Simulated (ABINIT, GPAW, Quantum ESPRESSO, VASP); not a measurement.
One structure in several programs: MnI₂ (P-3m1, 3 atoms in the cell)

Self-consistent single point.

```yaml
crystal:
  lattice:
    - [4.16858, 0.00000, 0.00000]
    - [-2.08429, 3.61010, 0.00000]
    - [0.00000, 0.00000, 7.14620]
  atoms:
    - { symbol: Mn, position: [0.00000, 0.00000, 0.00000] }
    - { symbol: I, position: [0.33333, 0.66667, 0.23089] }
    - { symbol: I, position: [0.66667, 0.33333, 0.76911] }
```
(Each run started spin-polarised and ended ferromagnetic.)

Shared settings, as Quantum ESPRESSO writes them: occupations = smearing; smearing = fd; degauss = 0.0036749 Ry; nspin = 2; K_POINTS = automatic 3 3 2 0 0 0. Potentials and cutoffs stand in the table.

```json
[
 {"code": "VASP", "model": "PBEsol, VASP's PBE PAW potentials (set 64)", "pressure (GPa)": "-1.38", "largest force (eV/Å)": "0.271", "gap on the mesh (eV)": "–", "size of the net moment (μB/atom)": "1.67", "cutoff": "300 eV"},
 {"code": "Quantum ESPRESSO", "model": "PBEsol, PseudoDojo standard norm-conserving (PBESOL) pseudopotentials", "pressure (GPa)": "-1.32", "largest force (eV/Å)": "0.271", "gap on the mesh (eV)": "1.240", "size of the net moment (μB/atom)": "1.67", "cutoff": "100 Ry"},
 {"code": "GPAW", "model": "PBEsol, GPAW PAW datasets PBEsol (made by gpaw-setup)", "pressure (GPa)": "-1.20", "largest force (eV/Å)": "0.246", "gap on the mesh (eV)": "1.159", "size of the net moment (μB/atom)": "1.67", "cutoff": "850 eV"},
 {"code": "ABINIT", "model": "PBEsol, norm-conserving pseudopotentials (PseudoDojo nc-sr-04 PBEsol standard)", "pressure (GPa)": "-1.33", "largest force (eV/Å)": "0.271", "gap on the mesh (eV)": "1.240", "size of the net moment (μB/atom)": "1.67", "cutoff": "48 Ha"}
]
```

A dash marks a value that a program does not give, or that is left out as unsure.

No gap is tabulated for VASP: it is not read from that output, or partly filled or unconverged empty levels leave it unsure.

Gaps are read on the mesh.

Spin-orbit coupling is off in all four runs. With one magnetic atom in the cell only a parallel order is possible.

The spread over the programs that give each value: pressure within 0.18 GPa; largest force within 0.025 eV/Å; gap on the mesh within 0.081 eV; size of the net moment within 0.00 μB/atom.

On the base mesh (5 5 3 0 0 0) the same programs gave: Quantum ESPRESSO pressure -1.79 GPa, gap on the mesh 1.225 eV; GPAW pressure -1.67 GPa, gap on the mesh 1.144 eV; ABINIT pressure -1.79 GPa, gap on the mesh 1.225 eV; VASP pressure -1.85 GPa.

The values differ from the base mesh's, so the mesh still matters here: the table compares the programs at equal settings.

VASP's run is marked for a possible Pulay error in its stress at this cutoff; no cutoff test was made.

The starting cell comes from a database of computed structures (which also holds hypothetical and non-ambient phases and stackings), without a prior relaxation at this level.

Left out of this page: unnamed code, Elk and SIESTA (not drawn, or without a comparable value); CP2K (on another mesh).
